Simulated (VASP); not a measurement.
A (001) film of ZnS (zinc blende) is held to a substrate: both in-plane axes are strained alike, while the normal axis and the ions relax (no surfaces; a periodic cell). The unstrained cell:

```xyz
4
Lattice="3.7882 0.0000 0.0000 0.0000 3.7882 0.0000 0.0000 0.0000 5.3488" Properties=species:S:1:pos:R:3 pbc="T T T"
Zn     3.7882     0.0000     0.0000
Zn     1.8941     1.8941     2.6744
S      1.8941     3.7882     1.3372
S      0.0000     1.8941     4.0116
```

These are PBEsol GGA, VASP's PBE PAW potentials (set 64) (plane waves; VASP 6.6.1) values and carry that method's errors. The films relaxed at 500 eV, and energies and bands are at 400 eV on a 6×6×4 Γ-centred mesh. The normal strain counts from the row without strain, whose normal axis relaxed to 5.367 Å, slightly longer than in the starting cell above; gaps come from mesh and path in this cell's own zone, into which the crystal's zone is folded, and 0.00 means none. mBJ runs use the same cells.

| in-plane strain (%) | strain along the normal (%) | E over the lowest row (meV/atom) | gap, PBEsol (eV) | gap, mBJ (eV) |
|---|---|---|---|---|
| -3 | +3.47 | 11.4 | 2.09 | 3.79 |
| -2 | ___ | ___ | ___ | ___ |
| -1 | +1.09 | 1.3 | 2.09 | 3.80 |
| +0 | +0.00 | 0.0 | 2.08 | 3.79 |
| +1 | ___ | ___ | ___ | ___ |
| +2 | -2.46 | 3.8 | 1.92 | 3.64 |
| +3 | -3.74 | 8.7 | 1.84 | 3.57 |

Some entries are withheld; supply them.

- -2, strain along the normal (%): +2.30
- -2, E over the lowest row (meV/atom): 5.1
- -2, gap, PBEsol (eV): 2.09
- -2, gap, mBJ (eV): 3.80
- +1, strain along the normal (%): -1.22
- +1, E over the lowest row (meV/atom): 0.8
- +1, gap, PBEsol (eV): 2.00
- +1, gap, mBJ (eV): 3.72

Runs of the series that failed, ran out of time, didn't relax or are held back are left out.

The compound is ZnS in the zinc blende structure.
